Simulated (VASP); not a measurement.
# SnI2 (Fm-3m) in VASP: a series of runs

The runs below take SnI2 through single point, with r2SCAN, PBE.

Program: VASP 6.6.1. These are calculated values, not measurements. Logs are shortened: lines on timing, memory, paths and dates and some standing lists are left out, and cuts for length are marked.

### Step 1. The cell of the first run

It takes space group Fm-3m (No. 225, cubic). Conventional cell: a = 7.829 Å, b = 7.829 Å, c = 7.829 Å, α = 90.00°, β = 90.00°, γ = 90.00°. Sn (site symmetry m-3m) has 8 I at 3.39 Å within 4.5 Å. I (site symmetry -43m) has 4 Sn at 3.39 Å and 6 I at 3.91 Å within 4.5 Å.

### Step 2. Single point, r2SCAN

POSCAR reads:

```
SnI2
1.0
    0.0000000000      3.9144023984      3.9144023984
    3.9144023984      0.0000000000      3.9144023984
    3.9144023984      3.9144023984      0.0000000000
Sn I
1 2
Direct
    0.0000000000      0.0000000000      0.0000000000
    0.2500000000      0.2500000000      0.2500000000
    0.7500000000      0.7500000000      0.7500000000
```

INCAR.step1 reads:

```
PREC = Accurate
ENCUT = 550
ISMEAR = 1
SIGMA = 0.001
LREAL = F
LASPH = T
NELM = 120
NBANDS = 21
GGA = PE
ALGO = Normal
EDIFF = 1E-5
LWAVE = T
LCHARG = F
GGA_COMPAT = F
```

INCAR.step2 reads:

```
PREC = Accurate
ENCUT = 550
EDIFF = 1E-6
ISMEAR = 1
SIGMA = 0.001
LREAL = F
LASPH = T
NELM = 120
ALGO = Normal
ISIF = 2
LWAVE = F
LCHARG = F
METAGGA = R2SCAN
LMIXTAU = T
NBANDS = 21
ISTART = 1
GGA_COMPAT = F
```

KPOINTS reads:

```
regular mesh
0
Gamma
  4 4 4
```

Potentials or basis: VASP PAW PBE potentials, release 64 (Sn_d, I).

The run is started by

```bash
> cat potpaw_PBE.64/Sn_d/POTCAR potpaw_PBE.64/I/POTCAR > POTCAR
> cp INCAR.step1 INCAR
> mpirun -np 1 vasp_std > vasp.out
> cp INCAR.step2 INCAR
> mpirun -np 1 vasp_std > vasp.out
```

OUTCAR:

```text
PREC = Accurate
   ENCUT = 550
   EDIFF = 1E-6
   ISMEAR = 1
   LREAL = F
   LASPH = T
   NELM = 120
   ISIF = 2
   METAGGA = R2SCAN
   ISTART = 1

 ion  position               nearest neighbor table
   1  0.000  0.000  0.000-   3 3.39   3 3.39   3 3.39   2 3.39   3 3.39   2 3.39   2 3.39   2 3.39

   2  0.250  0.250  0.250-   1 3.39   1 3.39   1 3.39   1 3.39
   3  0.750  0.750  0.750-   1 3.39   1 3.39   1 3.39   1 3.39

  LATTYP: Found a face centered cubic cell.
 ALAT       =     7.8288047968

  Lattice vectors:

 A1 = (   0.0000000000,   3.9144023984,   3.9144023984)
 A2 = (   3.9144023984,   0.0000000000,   3.9144023984)
 A3 = (   3.9144023984,   3.9144023984,   0.0000000000)

Analysis of symmetry for initial positions (statically):
=====================================================================
 Subroutine PRICEL returns:
 Original cell was already a primitive cell.

 Routine SETGRP: Setting up the symmetry group for a
 face centered cubic supercell.

 Subroutine GETGRP returns: Found 48 space group operations
 (whereof 48 operations were pure point group operations)
 out of a pool of 48 trial point group operations.

The static configuration has the point symmetry O_h .

Analysis of symmetry for dynamics (positions and initial velocities):
=====================================================================
 Subroutine PRICEL returns:
 Original cell was already a primitive cell.

 Routine SETGRP: Setting up the symmetry group for a
 face centered cubic supercell.

 Subroutine GETGRP returns: Found 48 space group operations
 (whereof 48 operations were pure point group operations)
 out of a pool of 48 trial point group operations.

The dynamic configuration has the point symmetry O_h .

 Subroutine INISYM returns: Found 48 space group operations
 (whereof 48 operations are pure point group operations),
 and found     1 'primitive' translations

----------------------------------------------------------------------------------------

                                     Primitive cell

  volume of cell :     119.9572

  direct lattice vectors                    reciprocal lattice vectors
     0.000000000  3.914402398  3.914402398    -0.127733419  0.127733419  0.127733419
     3.914402398  0.000000000  3.914402398     0.127733419 -0.127733419  0.127733419
     3.914402398  3.914402398  0.000000000     0.127733419  0.127733419 -0.127733419

  length of vectors
     5.535800960  5.535800960  5.535800960     0.221240771  0.221240771  0.221240771

  position of ions in fractional coordinates (direct lattice)
     0.000000000  0.000000000  0.000000000
     0.250000000  0.250000000  0.250000000
     0.750000000  0.750000000  0.750000000

  ion indices of the primitive-cell ions
   primitive index   ion index
                 1           1
                 2           2
                 3           3

----------------------------------------------------------------------------------------

 KPOINTS: regular mesh

Automatic generation of k-mesh.
 Grid dimensions read from file:
 generate k-points for:    4    4    4

 Generating k-lattice:

  Cartesian coordinates                     Fractional coordinates (reciprocal lattice)
    -0.031933355  0.031933355  0.031933355     0.250000000  0.000000000  0.000000000
     0.031933355 -0.031933355  0.031933355     0.000000000  0.250000000  0.000000000
     0.031933355  0.031933355 -0.031933355     0.000000000  0.000000000  0.250000000

  Length of vectors
     0.055310193  0.055310193  0.055310193

  Shift w.r.t. Gamma in fractional coordinates (k-lattice)
     0.000000000  0.000000000  0.000000000

 Subroutine IBZKPT returns following result:
 ===========================================

 Found      8 irreducible k-points:

 Following reciprocal coordinates:
            Coordinates               Weight
  0.000000  0.000000  0.000000      1.000000
  0.250000  0.000000  0.000000      8.000000
  0.500000  0.000000  0.000000      4.000000
  0.250000  0.250000  0.000000      6.000000
  0.500000  0.250000  0.000000     24.000000
 -0.250000  0.250000  0.000000     12.000000
  0.500000  0.500000  0.000000      3.000000
 -0.250000  0.500000  0.250000      6.000000
   k-points           NKPTS =      8   k-points in BZ     NKDIM =      8   number of bands    NBANDS=     21
   number of dos      NEDOS =    301   number of ions     NIONS =      3
   total plane-waves  NPLWV =  74088
   dimension x,y,z NGX =    42 NGY =   42 NGZ =   42
   dimension x,y,z NGXF=    84 NGYF=   84 NGZF=   84
   ions per type =               1   2
   NGX,Y,Z   is equivalent  to a cutoff of  12.61, 12.61, 12.61 a.u.
   NGXF,Y,Z  is equivalent  to a cutoff of  25.23, 25.23, 25.23 a.u.
 SYSTEM =  unknown system
   PREC   = accura    normal or accurate (medium, high low for compatibility)
   ISTART =      1    job   : 0-new  1-cont  2-samecut
   ICHARG =      0    charge: 1-file 2-atom 10-const
   ISPIN  =      1    spin polarized calculation?
   LNONCOLLINEAR =      F non collinear calculations
   LSORBIT =      F    spin-orbit coupling
   LASPH  =      T    aspherical Exc in radial PAW
   ENCUT  =  550.0 eV  40.42 Ry    6.36 a.u.  10.59 10.59 10.59*2*pi/ulx,y,z
   NELM   =    120;   NELMIN=  2; NELMDL=  0     # of ELM steps
   EDIFF  = 0.1E-05   stopping-criterion for ELM
   LREAL  =      F    real-space projection
   EDIFFG = 0.1E-04   stopping-criterion for IOM
   NSW    =      0    number of steps for IOM
   IBRION =     -1    ionic relax: 0-MD 1-quasi-New 2-CG
   NFREE  =      0    steps in history (QN), initial steepest desc. (CG)
   ISIF   =      2    stress and relaxation
   ISYM   =      2    0-nonsym 1-usesym 2-fastsym
   POTIM  = 0.5000    time-step for ionic-motion
   TEBEG  =    0.0;   TEEND  =   0.0 temperature during run
   PSTRESS=    0.0 pullay stress
   NELECT =      28.0000    total number of electrons
   NUPDOWN=      -1.0000    fix difference up-down
   EMIN   =  10.00;   EMAX   =-10.00  energy-range for DOS
   EFERMI =   0.00;   METHOD = LEGACY
   ISMEAR =     1;   SIGMA  =   0.00  broadening in eV -4-tet -1-fermi 0-gaus
   EFERMI_NEDOS =   21; number of points for ismear=-14 and -15
   IALGO  =     38    algorithm
   IMIX   =      4    mixing-type and parameters
     AMIX     =   0.40;   BMIX     =  1.00
     AMIX_MAG =   1.60;   BMIX_MAG =  1.00
  volume/ion in A,a.u.               =      39.99       269.84
  Fermi-wavevector in a.u.,A,eV,Ry     =   1.007980  1.904807 13.823849  1.016024
  Thomas-Fermi vector in A             =   2.140819
   LORBIT       =      0    0 simple, 1 ext, 2 COOP (PROOUT), +10 PAW based schemes
   METAGGA = R2SCAN    functional components
   LHFCALC =     F    Hartree Fock is set to
   AEXX    =    0.0000 exact exchange contribution
   IVDW    =     0    specifies the selected vdW correction
   LEPSILON=     F    determine dielectric tensor
   LRPA    =     F    only Hartree local field effects (RPA)
 non-spin polarized calculation
 Methfessel and Paxton  Order N= 1 SIGMA  =   0.00
  energy-cutoff  :      550.00
  volume of cell :      119.96
 maximum number of plane-waves:      3527
   NGX = 21   NGY = 21   NGZ = 21

 number of electron      28.0000007 magnetization

 Free energy of the ion-electron system (eV)
  ---------------------------------------------------
  ext. energy  EPLUGINS =         0.00000000
  ---------------------------------------------------
  free energy    TOTEN  =       -74.96649390 eV

  energy without entropy =      -74.96649390  energy(sigma->0) =      -74.96649390

 E-fermi :   3.0582     XC(G=0):  -8.7120

 val. band max:        3.0385370591   @ k =   0.5000   0.5000   0.0000
 cond. band min:       4.7934814769   @ k =   0.2500   0.2500   0.0000
 fundamental gap:      1.7549444178
 Fermi energy:         3.0582467992

 k-point     1 :       0.0000    0.0000    0.0000
  band No.  band energies     occupation
      1     -18.9451      2.00000
      2     -18.9451      2.00000
      3     -18.9451      2.00000
      4     -18.9450      2.00000
      5     -18.9450      2.00000
      6      -9.7681      2.00000
[... 13 lines left out ...]
     20       9.3444      0.00000
     21      13.6937      0.00000

 k-point     2 :       0.2500    0.0000    0.0000
  band No.  band energies     occupation
      1     -18.9456      2.00000
      2     -18.9451      2.00000
      3     -18.9451      2.00000
      4     -18.9447      2.00000
      5     -18.9447      2.00000
      6      -9.5523      2.00000
[... 13 lines left out ...]
     20      10.1856      0.00000
     21      12.0558      0.00000

 k-point     3 :       0.5000    0.0000    0.0000
  band No.  band energies     occupation
      1     -18.9461      2.00000
      2     -18.9452      2.00000
      3     -18.9452      2.00000
      4     -18.9443      2.00000
      5     -18.9443      2.00000
      6      -9.0541      2.00000
[... 13 lines left out ...]
     20      10.4545      0.00000
     21      12.6671      0.00000

 k-point     4 :       0.2500    0.2500    0.0000
  band No.  band energies     occupation
      1     -18.9461      2.00000
      2     -18.9451      2.00000
      3     -18.9448      2.00000
      4     -18.9446      2.00000
      5     -18.9446      2.00000
      6      -9.5033      2.00000
[... 13 lines left out ...]
     20      10.6908      0.00000
     21      12.0933      0.00000

 k-point     5 :       0.5000    0.2500    0.0000
  band No.  band energies     occupation
      1     -18.9462      2.00000
      2     -18.9451      2.00000
      3     -18.9449      2.00000
      4     -18.9446      2.00000
      5     -18.9442      2.00000
      6      -9.1623      2.00000
[... 13 lines left out ...]
     20      11.5878      0.00000
     21      11.6214      0.00000

 k-point     6 :      -0.2500    0.2500    0.0000
  band No.  band energies     occupation
      1     -18.9456      2.00000
      2     -18.9454      2.00000
      3     -18.9450      2.00000
      4     -18.9447      2.00000
      5     -18.9445      2.00000
      6      -9.2594      2.00000
[... 13 lines left out ...]
     20      11.2862      0.00000
     21      12.5947      0.00000

 k-point     7 :       0.5000    0.5000    0.0000
  band No.  band energies     occupation
      1     -18.9472      2.00000
      2     -18.9452      2.00000
      3     -18.9447      2.00000
      4     -18.9440      2.00000
      5     -18.9440      2.00000
      6      -9.1857      2.00000
[... 13 lines left out ...]
     20      10.9972      0.00000
     21      12.6701      0.00000

 k-point     8 :      -0.2500    0.5000    0.2500
  band No.  band energies     occupation
      1     -18.9456      2.00000
      2     -18.9456      2.00000
      3     -18.9451      2.00000
      4     -18.9448      2.00000
      5     -18.9440      2.00000
      6      -8.9741      2.00000
[... 13 lines left out ...]
     20      11.1702      0.00000
     21      11.4170      0.00000

------------------------ aborting loop because EDIFF is reached ----------------------------------------

  FORCE on cell =-STRESS in cart. coord.  units (eV):
  Direction    XX          YY          ZZ          XY          YZ          ZX
  --------------------------------------------------------------------------------------
  -------------------------------------------------------------------------------------
  Total       -0.0055466     -0.0055466     -0.0055466      0.0000000      0.0000000      0.0000000
  in kB       -0.0740811     -0.0740811     -0.0740811      0.0000000      0.0000000      0.0000000
  external PRESSURE =      -0.0740811 kB  Pullay stress =       0.0000000 kB

 VOLUME and BASIS-vectors are now :
 -----------------------------------------------------------------------------
  energy-cutoff  :      550.00
  volume of cell :      119.96
      direct lattice vectors                 reciprocal lattice vectors
     0.000000000  3.914402398  3.914402398    -0.127733419  0.127733419  0.127733419
     3.914402398  0.000000000  3.914402398     0.127733419 -0.127733419  0.127733419
     3.914402398  3.914402398  0.000000000     0.127733419  0.127733419 -0.127733419

 POSITION                                       TOTAL-FORCE (eV/Angst)
 -----------------------------------------------------------------------------------
      0.00000      0.00000      0.00000         0.000000      0.000000     -0.000000
      1.95720      1.95720      1.95720         0.000000      0.000000     -0.000000
      5.87160      5.87160      5.87160        -0.000000     -0.000000      0.000000
 -----------------------------------------------------------------------------------
    total drift:                               -0.000000      0.000000      0.000000

  FREE ENERGIE OF THE ION-ELECTRON SYSTEM (eV)
  ---------------------------------------------------
  free  energy   TOTEN  =       -74.9664939042 eV

  energy  without entropy=      -74.9664939042  energy(sigma->0) =      -74.96649390
```

Wall time 2.3 min (1 thread of Intel Xeon 8481C, shared host); peak memory 0.29 GiB.

What came out:

```
Free energy            : -74.9665 eV
Pressure               : 0.0 GPa
Band gap on the k mesh : 1.75 eV (least direct gap 2.11 eV)
```

Caveat: the structure was generated, so it needn't be the stable form of SnI2; the PAW data sets were made with another functional, which shifts forces and pressure a little; spin-orbit coupling is left out, which moves the levels of the heavy elements. A k mesh can miss the band edges.

(Part 1 of 2 ends here.)
